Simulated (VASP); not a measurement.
# TePdSe in VASP: notebook

The runs below take TePdSe through single point, with r2SCAN+D4.

All numbers are computed with VASP 6.6.1; they aren't measurements. Logs are shortened: lines on timing, memory, paths and dates and some standing lists are left out, and cuts for length are marked.

**1. The slab as given**

The cell holds a slab with vacuum, 3 atoms: a = 3.827 Å, b = 3.827 Å, c = 20.725 Å, α = 90.00°, β = 90.00°, γ = 120.00°.

The cell was built by a generator and needn't be a form met in nature.

**2. Single point, r2SCAN+D4**

The input, POSCAR:

```
TePdSe
1.0
    3.8273221488      0.0000000000      0.0000000000
   -1.9136610744      3.3145582094      0.0000000000
    0.0000000000      0.0000000000     20.7250032433
Te Pd Se
1 1 1
Direct
    0.6666666667      0.3333333333      0.4342580744
    0.0000000000      0.0000000000      0.5032710690
    0.3333333333      0.6666666667      0.5657419256
```

The input, INCAR.step1:

```
ALGO     = Normal         # electronic algorithm
DIPOL    = 0.5 0.5 0.501
EDIFF    = 1E-4           # SCF threshold, eV
EFIELD   = -0.2         
ENCUT    = 520            # plane-wave cutoff, eV
GGA      = PE             # functional
IDIPOL   = 3            
ISMEAR   = -1             # smearing method
LASPH    = True           # aspherical terms in the spheres
LCHARG   = False          # write CHGCAR
LDIPOL   = True         
LREAL    = False          # projectors in reciprocal space
LWAVE    = True           # write WAVECAR
NBANDS   = 18             # bands
NELM     = 80             # most SCF steps
PREC     = Accurate       # precision mode
SIGMA    = 0.02585        # smearing width, eV
```

The input, INCAR.step2:

```
ALGO     = Normal         # electronic algorithm
DIPOL    = 0.5 0.5 0.501
EDIFF    = 1E-7           # SCF threshold, eV
EFIELD   = -0.2         
ENCUT    = 520            # plane-wave cutoff, eV
IDIPOL   = 3            
ISIF     = 2              # what is computed and relaxed
ISMEAR   = -1             # smearing method
ISTART   = 1            
IVDW     = 13             # dispersion correction
LASPH    = True           # aspherical terms in the spheres
LCHARG   = True           # write CHGCAR
LDIPOL   = True         
LELF     = True           # ELF
LMIXTAU  = True         
LREAL    = False          # projectors in reciprocal space
LVACPOTAV= True         
LVHAR    = True         
LWAVE    = False          # write WAVECAR
METAGGA  = R2SCAN         # meta-GGA
NBANDS   = 18             # bands
NELM     = 80             # most SCF steps
PREC     = Accurate       # precision mode
SIGMA    = 0.02585        # smearing width, eV
VDW_A1   = 0.51559235   
VDW_A2   = 5.77342911   
VDW_S6   = 1.0          
VDW_S8   = 0.6018749
```

The input, KPOINTS:

```
k-points
0
Gamma
  12 12 1
```

Potentials or basis: VASP PAW PBE potentials, release 64 (Te, Pd, Se).

Command:

```bash
> cat potpaw_PBE.64/Te/POTCAR potpaw_PBE.64/Pd/POTCAR potpaw_PBE.64/Se/POTCAR > POTCAR
> cp INCAR.step1 INCAR
> mpirun -np 1 vasp_std > vasp.out
> cp INCAR.step2 INCAR
> mpirun -np 1 vasp_std > vasp.out
```

OUTCAR:

```text
EDIFF = 1E-7
   ENCUT = 520
   ISIF = 2
   ISMEAR = -1
   ISTART = 1
   IVDW = 13
   LASPH = True
   LREAL = False
   METAGGA = R2SCAN
   NELM = 80
   PREC = Accurate

 ion  position               nearest neighbor table
   1  0.667  0.333  0.434-   2 2.63   2 2.63   2 2.63
   2  0.000  0.000  0.503-   3 2.56   3 2.56   3 2.56   1 2.63   1 2.63   1 2.63
   3  0.333  0.667  0.566-   2 2.56   2 2.56   2 2.56

  LATTYP: Found a hexagonal cell.
 ALAT       =     3.8273221488
 C/A-ratio  =     5.4150140588

  Lattice vectors:

 A1 = (   3.8273221488,   0.0000000000,   0.0000000000)
 A2 = (  -1.9136610744,   3.3145582094,   0.0000000000)
 A3 = (   0.0000000000,   0.0000000000,  20.7250032433)

Analysis of symmetry for initial positions (statically):
=====================================================================
 Subroutine PRICEL returns:
 Original cell was already a primitive cell.

 Routine SETGRP: Setting up the symmetry group for a
 hexagonal supercell.

 Subroutine GETGRP returns: Found  6 space group operations
 (whereof  6 operations were pure point group operations)
 out of a pool of 24 trial point group operations.

The static configuration has the point symmetry C_3v.

Analysis of symmetry for dynamics (positions and initial velocities):
=====================================================================
 An external electric field (EFIELD) may reduce the allowed symmetry operations
 Subroutine PRICEL returns:
 Original cell was already a primitive cell.

 Routine SETGRP: Setting up the symmetry group for a
 hexagonal supercell.

 Subroutine GETGRP returns: Found  6 space group operations
 (whereof  6 operations were pure point group operations)
 out of a pool of 24 trial point group operations.

The dynamic configuration has the point symmetry C_3v.

 Subroutine INISYM returns: Found  6 space group operations
 (whereof  6 operations are pure point group operations),
 and found     1 'primitive' translations

----------------------------------------------------------------------------------------

                                     Primitive cell

  volume of cell :     262.9149

  direct lattice vectors                    reciprocal lattice vectors
     3.827322149  0.000000000  0.000000000     0.261279286  0.150849666  0.000000000
    -1.913661074  3.314558209  0.000000000     0.000000000  0.301699333  0.000000000
     0.000000000  0.000000000 20.725003243     0.000000000  0.000000000  0.048250897

  length of vectors
     3.827322149  3.827322149 20.725003243     0.301699333  0.301699333  0.048250897

  position of ions in fractional coordinates (direct lattice)
     0.666666667  0.333333333  0.434258074
     0.000000000  0.000000000  0.503271069
     0.333333333  0.666666667  0.565741926

  ion indices of the primitive-cell ions
   primitive index   ion index
                 1           1
                 2           2
                 3           3

----------------------------------------------------------------------------------------

 KPOINTS: k-points

Automatic generation of k-mesh.
 Grid dimensions read from file:
 generate k-points for:   12   12    1

 Generating k-lattice:

  Cartesian coordinates                     Fractional coordinates (reciprocal lattice)
     0.021773274  0.012570806  0.000000000     0.083333333  0.000000000  0.000000000
     0.000000000  0.025141611  0.000000000     0.000000000  0.083333333  0.000000000
     0.000000000  0.000000000  0.048250897     0.000000000  0.000000000  1.000000000

  Length of vectors
     0.025141611  0.025141611  0.048250897

  Shift w.r.t. Gamma in fractional coordinates (k-lattice)
     0.000000000  0.000000000  0.000000000

 Subroutine IBZKPT returns following result:
 ===========================================

 Found     19 irreducible k-points:

 Following reciprocal coordinates:
            Coordinates               Weight
  0.000000  0.000000  0.000000      1.000000
  0.083333  0.000000  0.000000      6.000000
  0.166667 -0.000000  0.000000      6.000000
  0.250000  0.000000  0.000000      6.000000
  0.333333 -0.000000  0.000000      6.000000
  0.416667  0.000000  0.000000      6.000000
[... 11 lines left out ...]
  0.333333  0.250000  0.000000     12.000000
  0.333333  0.333333  0.000000      2.000000
   k-points           NKPTS =     19   k-points in BZ     NKDIM =     19   number of bands    NBANDS=     18
   number of dos      NEDOS =    301   number of ions     NIONS =      3
   total plane-waves  NPLWV = 125440
   dimension x,y,z NGX =    28 NGY =   28 NGZ =  160
   dimension x,y,z NGXF=    56 NGYF=   56 NGZF=  320
   ions per type =               1   1   1
   NGX,Y,Z   is equivalent  to a cutoff of  12.16, 12.16, 12.83 a.u.
   NGXF,Y,Z  is equivalent  to a cutoff of  24.32, 24.32, 25.67 a.u.
 SYSTEM =  unknown system
   PREC   = accura    normal or accurate (medium, high low for compatibility)
   ISTART =      1    job   : 0-new  1-cont  2-samecut
   ICHARG =      0    charge: 1-file 2-atom 10-const
   ISPIN  =      1    spin polarized calculation?
   LNONCOLLINEAR =      F non collinear calculations
   LSORBIT =      F    spin-orbit coupling
   LASPH  =      T    aspherical Exc in radial PAW
   ENCUT  =  520.0 eV  38.22 Ry    6.18 a.u.   7.12  7.12 38.53*2*pi/ulx,y,z
   NELM   =     80;   NELMIN=  2; NELMDL=  0     # of ELM steps
   EDIFF  = 0.1E-06   stopping-criterion for ELM
   LREAL  =      F    real-space projection
   EDIFFG = 0.1E-05   stopping-criterion for IOM
   NSW    =      0    number of steps for IOM
   IBRION =     -1    ionic relax: 0-MD 1-quasi-New 2-CG
   NFREE  =      0    steps in history (QN), initial steepest desc. (CG)
   ISIF   =      2    stress and relaxation
   ISYM   =      2    0-nonsym 1-usesym 2-fastsym
   POTIM  = 0.5000    time-step for ionic-motion
   TEBEG  =    0.0;   TEEND  =   0.0 temperature during run
   PSTRESS=    0.0 pullay stress
   NELECT =      22.0000    total number of electrons
   NUPDOWN=      -1.0000    fix difference up-down
   EMIN   =  10.00;   EMAX   =-10.00  energy-range for DOS
   EFERMI =   0.00;   METHOD = LEGACY
   ISMEAR =    -1;   SIGMA  =   0.03  broadening in eV -4-tet -1-fermi 0-gaus
   EFERMI_NEDOS =   21; number of points for ismear=-14 and -15
   IALGO  =     38    algorithm
   IMIX   =      4    mixing-type and parameters
     AMIX     =   0.40;   BMIX     =  1.00
     AMIX_MAG =   1.60;   BMIX_MAG =  1.00
  volume/ion in A,a.u.               =      87.64       591.41
  Fermi-wavevector in a.u.,A,eV,Ry     =   0.716051  1.353140  6.976102  0.512729
  Thomas-Fermi vector in A             =   1.804371
   LORBIT       =      0    0 simple, 1 ext, 2 COOP (PROOUT), +10 PAW based schemes
   METAGGA = R2SCAN    functional components
   LHFCALC =     F    Hartree Fock is set to
   AEXX    =    0.0000 exact exchange contribution
   IVDW    =    13    specifies the selected vdW correction
   LEPSILON=     F    determine dielectric tensor
   LRPA    =     F    only Hartree local field effects (RPA)
 non-spin polarized calculation
  energy-cutoff  :      520.00
  volume of cell :      262.91
 maximum number of plane-waves:      7155
   NGX = 15   NGY = 15   NGZ = 77

 dipolmoment           0.000000      0.000000      0.000172 electrons x Angstroem

 number of electron      22.0000000 magnetization

 dipolmoment           0.000000      0.000000     -0.011822 electrons x Angstroem

 Free energy of the ion-electron system (eV)
  ---------------------------------------------------
  ext. energy  EPLUGINS =         0.00000000
  ---------------------------------------------------
  free energy    TOTEN  =       -63.40562542 eV

  energy without entropy =      -63.40562346  energy(sigma->0) =      -63.40562444

 E-fermi :  -1.9862     XC(G=0):  -3.3186

 val. band max:       -2.2242474267   @ k =   0.0000   0.0000   0.0000
 cond. band min:      -1.7091723709   @ k =   0.2500   0.2500   0.0000
 fundamental gap:      0.5150750558
 Fermi energy:        -1.9862220226

 k-point     1 :       0.0000    0.0000    0.0000
  band No.  band energies     occupation
      1     -16.1731      2.00000
      2     -14.2577      2.00000
      3      -7.4900      2.00000
      4      -7.4078      2.00000
      5      -7.4078      2.00000
      6      -5.7863      2.00000
[... 10 lines left out ...]
     17       3.6907      0.00000
     18       4.7330      0.00000

 k-point     2 :       0.0833    0.0000    0.0000
  band No.  band energies     occupation
      1     -16.1123      2.00000
      2     -14.2367      2.00000
      3      -7.4863      2.00000
      4      -7.3713      2.00000
      5      -7.3669      2.00000
      6      -5.8402      2.00000
[... 10 lines left out ...]
     17       3.8865      0.00000
     18       4.8477      0.00000

 k-point     3 :       0.1667   -0.0000    0.0000
  band No.  band energies     occupation
      1     -15.9413      2.00000
      2     -14.1741      2.00000
      3      -7.5155      2.00000
      4      -7.2744      2.00000
      5      -7.1851      2.00000
      6      -6.0331      2.00000
[... 10 lines left out ...]
     17       4.2305      0.00000
     18       4.7743      0.00000

 k-point     4 :       0.2500    0.0000    0.0000
  band No.  band energies     occupation
      1     -15.6977      2.00000
      2     -14.0710      2.00000
      3      -7.5245      2.00000
      4      -7.1584      2.00000
      5      -6.9338      2.00000
      6      -6.4025      2.00000
[... 10 lines left out ...]
     17       4.5223      0.00000
     18       5.1442      0.00000

 k-point     5 :       0.3333   -0.0000    0.0000
  band No.  band energies     occupation
      1     -15.4461      2.00000
      2     -13.9316      2.00000
      3      -7.6242      2.00000
      4      -7.0816      2.00000
      5      -6.9671      2.00000
      6      -6.4309      2.00000
[... 10 lines left out ...]
     17       4.5025      0.00000
     18       5.3501      0.00000

 k-point     6 :       0.4167    0.0000    0.0000
  band No.  band energies     occupation
      1     -15.2626      2.00000
      2     -13.7884      2.00000
      3      -8.0133      2.00000
      4      -7.0607      2.00000
      5      -6.8283      2.00000
      6      -6.2170      2.00000
[... 202 lines left out ...]
 k-point    16 :       0.4167    0.1667    0.0000
  band No.  band energies     occupation
      1     -15.1599      2.00000
      2     -13.6499      2.00000
      3      -7.9631      2.00000
      4      -7.2108      2.00000
      5      -6.5243      2.00000
      6      -6.1402      2.00000
[... 10 lines left out ...]
     17       5.5714      0.00000
     18       5.6960      0.00000

 k-point    17 :       0.2500    0.2500    0.0000
  band No.  band energies     occupation
      1     -15.2176      2.00000
      2     -13.7129      2.00000
      3      -7.6089      2.00000
      4      -7.2212      2.00000
      5      -6.6293      2.00000
      6      -6.4045      2.00000
[... 10 lines left out ...]
     17       5.5505      0.00000
     18       6.1227      0.00000

 k-point    18 :       0.3333    0.2500    0.0000
  band No.  band energies     occupation
      1     -15.1398      2.00000
      2     -13.6048      2.00000
      3      -7.6847      2.00000
      4      -7.2432      2.00000
      5      -6.7362      2.00000
      6      -6.2165      2.00000
[... 10 lines left out ...]
     17       5.7919      0.00000
     18       6.2294      0.00000

 k-point    19 :       0.3333    0.3333    0.0000
  band No.  band energies     occupation
      1     -15.1153      2.00000
      2     -13.5592      2.00000
      3      -7.5184      2.00000
      4      -7.1455      2.00000
      5      -7.1380      2.00000
      6      -6.1430      2.00000
[... 10 lines left out ...]
     17       6.2609      0.00000
     18       6.5889      0.00000

------------------------ aborting loop because EDIFF is reached ----------------------------------------

  DFT-D4 for vdW energy calculation

  Edisp (eV):   -0.28223

  FORCE on cell =-STRESS in cart. coord.  units (eV):
  Direction    XX          YY          ZZ          XY          YZ          ZX
  --------------------------------------------------------------------------------------
  -------------------------------------------------------------------------------------
  Total      -0.01119    -0.01119    -0.01631    -0.00000     0.00000     0.00000
  in kB      -0.06818    -0.06818    -0.09941    -0.00000     0.00000     0.00000
  external pressure =       -0.08 kB  Pullay stress =        0.00 kB

 VOLUME and BASIS-vectors are now :
 -----------------------------------------------------------------------------
  energy-cutoff  :      520.00
  volume of cell :      262.91
      direct lattice vectors                 reciprocal lattice vectors
     3.827322149  0.000000000  0.000000000     0.261279286  0.150849666  0.000000000
    -1.913661074  3.314558209  0.000000000     0.000000000  0.301699333  0.000000000
     0.000000000  0.000000000 20.725003243     0.000000000  0.000000000  0.048250897

 POSITION                                       TOTAL-FORCE (eV/Angst)
 -----------------------------------------------------------------------------------
      1.91366      1.10485      9.00000         0.000000     -0.000000      0.005905
      0.00000      0.00000     10.43029        -0.000000      0.000000     -0.010012
     -0.00000      2.20971     11.72500        -0.000000      0.000000      0.004107
 -----------------------------------------------------------------------------------
    total drift:                               -0.000001      0.000001     -0.000878

  FREE ENERGIE OF THE ION-ELECTRON SYSTEM (eV)
  ---------------------------------------------------
  free  energy   TOTEN  =       -63.6878570564 eV

  energy  without entropy=      -63.6878550938  energy(sigma->0) =      -63.68785608
```

Wall time 5.7 min (1 thread of Intel Xeon Platinum 8488C (Sapphire Rapids), shared host); peak memory 0.46 GiB.

Results:

* Free energy: -63.6879 eV
* Largest force: 0.010 eV/Å
* Band gap on the k mesh: 0.52 eV, indirect (least direct gap 1.12 eV)
* Dispersion energy per atom: -0.094 eV

Forces on the atoms (eV/Å):
```
Te   0.000  0.000  0.006
Pd   0.000  0.000 -0.010
Se   0.000  0.000  0.004
```

Caveat: the PAW data sets were made with another functional, which shifts forces and pressure a little; spin-orbit coupling is left out, which moves the levels of the heavy elements. r2SCAN opens gaps a little over a GGA but as a rule still falls short of measured ones.

**3. Single point, r2SCAN+D4**

POSCAR is that of step 2.

The input, INCAR.step1:

```
PREC = Accurate
ENCUT = 520
ISMEAR = -1
SIGMA = 0.02585
LREAL = False
LASPH = True
NELM = 100
LDIPOL = True
IDIPOL = 3
DIPOL = 0.5 0.5 0.501
EFIELD = 0.2
NBANDS = 18
GGA = PE
ALGO = Normal
EDIFF = 1E-4
LWAVE = True
LCHARG = False
```

The input, INCAR.step2:

```
PREC = Accurate
ENCUT = 520
EDIFF = 1E-7
ISMEAR = -1
SIGMA = 0.02585
LREAL = False
LASPH = True
NELM = 100
ALGO = Normal
ISIF = 2
LWAVE = False
LCHARG = False
LDIPOL = True
IDIPOL = 3
DIPOL = 0.5 0.5 0.501
METAGGA = R2SCAN
LMIXTAU = True
IVDW = 13
VDW_S6 = 1.0
VDW_S8 = 0.6018749
VDW_A1 = 0.51559235
VDW_A2 = 5.77342911
EFIELD = 0.2
NBANDS = 18
ISTART = 1
```

The input, KPOINTS:

```
regular mesh
0
Gamma
  12 12 1
```

Potentials or basis: VASP PAW PBE potentials, release 64 (Te, Pd, Se).

Command:

```bash
> cat potpaw_PBE.64/Te/POTCAR potpaw_PBE.64/Pd/POTCAR potpaw_PBE.64/Se/POTCAR > POTCAR
> cp INCAR.step1 INCAR
> mpirun -np 1 vasp_std > vasp.out
> cp INCAR.step2 INCAR
> mpirun -np 1 vasp_std > vasp.out
```

Run time: 6.6 min. Hardware: 1 thread of Intel Xeon Platinum 8488C (Sapphire Rapids), shared host; peak memory 0.46 GiB.

Results (log left out):

```yaml
Free_energy: -63.7124 eV
Largest_force: 0.004 eV/Å
Band_gap_on_the_k_mesh: 0.52 eV, indirect (least direct gap 1.14 eV)
Dispersion_energy_per_atom: -0.094 eV
```

Forces in eV/Å, atoms in the order of the input:
```
Te   0.000  0.000 -0.003
Pd   0.000  0.000 -0.001
Se   0.000  0.000  0.004
```

Levels at points of the mesh, in eV from the valence-band top:
```csv
k point,band 7,band 8,band 9,band 10,band 11,band 12,band 13,band 14,band 15,band 16
"(0.00, 0.00, 0.00)",-3.56,-1.99,-0.75,0.00,0.00,2.16,2.16,4.70,4.97,5.59
"(0.50, 0.00, 0.00)",-3.23,-3.14,-2.59,-1.97,-1.69,1.40,1.82,4.65,6.00,7.18
```

Caveat: the PAW data sets were made with another functional, which shifts forces and pressure a little; spin-orbit coupling is left out, which moves the levels of the heavy elements. r2SCAN opens gaps a little over a GGA but as a rule still falls short of measured ones.

(Continued in part 2 of 2.)
